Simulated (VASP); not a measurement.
Here is the system:

```
CELL_PARAMETERS angstrom
      0.00000     5.50845     5.50845
      5.50845     0.00000     5.50845
      5.50845     5.50845     0.00000
ATOMIC_POSITIONS crystal
  Cd 0.00000 0.00000 0.00000
  Cd 0.25000 0.25000 0.25000
  In 0.62500 0.12500 0.62500
  In 0.12500 0.62500 0.62500
  In 0.62500 0.62500 0.12500
  In 0.62500 0.62500 0.62500
  S  0.38481 0.84557 0.38481
  S  0.40443 0.86519 0.86519
  S  0.38481 0.38481 0.84557
  S  0.86519 0.40443 0.86519
  S  0.38481 0.38481 0.38481
  S  0.86519 0.86519 0.86519
  S  0.84557 0.38481 0.38481
  S  0.86519 0.86519 0.40443
```

Method: PBE GGA, VASP's PBE PAW potentials (set 64) (plane waves; VASP). Settings: LREAL = Auto, 400 eV cut-off, 4×4×4 Γ-centred mesh, tetrahedra with Blöchl corrections, potentials Cd In_d S.

The cores are frozen, which limits the accuracy of field gradients.

Task: Give the principal components of the electric field gradient (V/Å²) and the asymmetry η at each nucleus.

Result: 
| atom | Vxx | Vyy | Vzz | η |
|---|---|---|---|---|
| Cd1 | 0.0 | 0.0 | 0.0 | - |
| Cd2 | 0.0 | 0.0 | 0.0 | - |
| In3 | 10.8 | 10.8 | -21.6 | 0.00 |
| In4 | 10.8 | 10.8 | -21.6 | 0.00 |
| In5 | 10.8 | 10.8 | -21.6 | 0.00 |
| In6 | 10.8 | 10.8 | -21.6 | 0.00 |
| S7 | -12.7 | -12.7 | 25.3 | 0.00 |
| S8 | -12.7 | -12.7 | 25.3 | 0.00 |
| S9 | -12.7 | -12.7 | 25.3 | 0.00 |
| S10 | -12.7 | -12.7 | 25.3 | 0.00 |
| S11 | -12.7 | -12.7 | 25.3 | 0.00 |
| S12 | -12.7 | -12.7 | 25.3 | 0.00 |
| S13 | -12.7 | -12.7 | 25.3 | 0.00 |
| S14 | -12.7 | -12.7 | 25.3 | 0.00 |

The compound is CdIn2S4 in the spinel structure. It was relaxed first.
